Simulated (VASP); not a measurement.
All values below come from PBE GGA with D3 dispersion (zero damping), VASP's PBE PAW potentials (set 64) (plane waves; VASP).

Input for VASP

### KPOINTS
```
k-points along high-symmetry lines
15
Line-mode
Reciprocal
  0.000000   0.000000   0.000000 ! GAMMA
  0.500000   0.000000   0.500000 ! X

  0.500000   0.000000   0.500000 ! X
  0.625000   0.250000   0.625000 ! U

  0.375000   0.375000   0.750000 ! K
  0.000000   0.000000   0.000000 ! GAMMA

  0.000000   0.000000   0.000000 ! GAMMA
  0.500000   0.500000   0.500000 ! L

  0.500000   0.500000   0.500000 ! L
  0.500000   0.250000   0.750000 ! W

  0.500000   0.250000   0.750000 ! W
  0.500000   0.000000   0.500000 ! X
```

### INCAR
```
NELM = 100   ! most electronic steps
ENCUT = 520   ! plane-wave cut-off (eV)
LCHARG = .FALSE.
LWAVE = .FALSE.
ALGO = Normal   ! blocked Davidson
LORBIT = 11
SYSTEM = TiN
ICHARG = 11   ! fixed density
GGA = PE
PREC = Accurate
ISMEAR = 0   ! Gaussian
SIGMA = 0.05
LMAXMIX = 4   ! l cut-off of mixed one-centre charges
LREAL = .FALSE.   ! projection in real space or not
LASPH = .TRUE.   ! aspherical one-centre terms
EDIFF = 1E-7   ! SCF stop (eV)
IVDW = 11   ! D3, zero damping
```

POSCAR:
```
TiN
1
   -0.0000000000     2.1075227558     2.1075227558
    2.1075227558    -0.0000000000     2.1075227558
    2.1075227558     2.1075227558    -0.0000000000
Ti N
1 1
Direct
  0.0000000000   1.0000000000   1.0000000000
  0.5000000000   0.5000000000   0.5000000000
```

POTCAR, in this order: Ti_sv N (PBE.64 set). Program: vasp_std. Read from the step before: CHGCAR.

Output of the run:

File OSZICAR:
```
       N       E                     dE             d eps       ncg     rms          rms(c)
DAV:   1     0.136718771351E+03    0.13672E+03   -0.91726E+03  2160   0.172E+03
DAV:   2    -0.587023642714E+01   -0.14259E+03   -0.13670E+03  2276   0.414E+02
DAV:   3    -0.168938352795E+02   -0.11024E+02   -0.10420E+02  3084   0.107E+02
DAV:   4    -0.173122954777E+02   -0.41846E+00   -0.41085E+00  2748   0.178E+01
DAV:   5    -0.173260011315E+02   -0.13706E-01   -0.13675E-01  2972   0.287E+00
DAV:   6    -0.173262236205E+02   -0.22249E-03   -0.22244E-03  2672   0.319E-01
DAV:   7    -0.173262279379E+02   -0.43175E-05   -0.43158E-05  3112   0.356E-02
DAV:   8    -0.173262279679E+02   -0.30007E-07   -0.30899E-07  2248   0.351E-03
   1 F= -.18023073E+02 E0= -.18021432E+02  d E =-.328336E-02
```

OUTCAR:
```
 val. band max:       11.0979346644   @ k =   0.0268   0.0268   0.0536

 cond. band min:      11.1201859977   @ k =   0.0357   0.0357   0.0357



 k-point     1 :       0.0000    0.0000    0.0000
  band No.  band energies     occupation
      1     -46.1369      2.00000
      2     -22.1021      2.00000
      3     -22.1021      2.00000
      4     -22.1021      2.00000
      5      -5.5125      2.00000
      6       9.6377      2.00000
      7       9.6377      2.00000
      8       9.6377      2.00000
      9      11.0757      1.51992
     10      11.0757      1.51992
     11      11.0757      1.51992
     12      12.3021      0.00000

 k-point     2 :       0.0357    0.0000    0.0357
  band No.  band energies     occupation
      1     -46.1351      2.00000
      2     -22.1108      2.00000
      3     -22.1048      2.00000
      4     -22.1048      2.00000
      5      -5.4782      2.00000
      6       9.3197      2.00000
      7       9.5327      2.00000
      8       9.5327      2.00000
      9      11.0347      1.93792
     10      11.2191      0.00081
     11      11.2191      0.00081
     12      12.3147      0.00000

 k-point     3 :       0.0714    0.0000    0.0714
  band No.  band energies     occupation
      1     -46.1300      2.00000
      2     -22.1361      2.00000
      3     -22.1129      2.00000
      4     -22.1129      2.00000
      5      -5.3781      2.00000
      6       8.6284      2.00000
      7       9.3027      2.00000
      8       9.3027      2.00000
      9      10.9159      2.00000
     10      11.5611      0.00000
     11      11.5611      0.00000
     12      12.3519      0.00000

 k-point     4 :       0.1071    0.0000    0.1071
  band No.  band energies     occupation
      1     -46.1217      2.00000
      2     -22.1761      2.00000
      3     -22.1260      2.00000
      4     -22.1260      2.00000
      5      -5.2211      2.00000
      6       7.8478      2.00000
      7       9.0514      2.00000
...
```

The density is held fixed in this step, so its total energy and stress have no physical meaning.

The compound is TiN in the rock salt structure. It was relaxed first. The electron count is odd and the run is not spin-polarised, which forces a metal.
